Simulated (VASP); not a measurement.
Given:

```xyz
4
Lattice="3.7500 0.0000 0.0000 0.0000 3.7500 0.0000 0.0000 0.0000 3.7500" Properties=species:S:1:pos:R:3 pbc="T T T"
Cu     0.0000     1.8750     1.8750
Cu     1.8750     0.0000     1.8750
Cu     1.8750     1.8750     0.0000
Au     0.0000     0.0000     0.0000
```

Calculation: PBE GGA, VASP's PBE PAW potentials (set 64) (plane waves; VASP 6.6.1). Settings: 520 eV cut-off, 7×7×7 Γ-centred mesh, first-order Methfessel-Paxton smearing of 0.10 eV, potentials Cu_pv Au.

Problem. Give the stress tensor in GPa (positive for a compressed cell).

Solution. 
```
2.20  0.00  0.00
0.00  2.20  0.00
0.00  0.00  2.20
```
The pressure is its mean diagonal, 2.20 GPa.

The compound is Cu3Au in the L1_2 structure. The cell was not relaxed at this level. The run is one of a series of settings (ENCUT = 520, POTCAR Cu_pv Au (PBE.64 set) against the base run), some of them coarse on purpose.
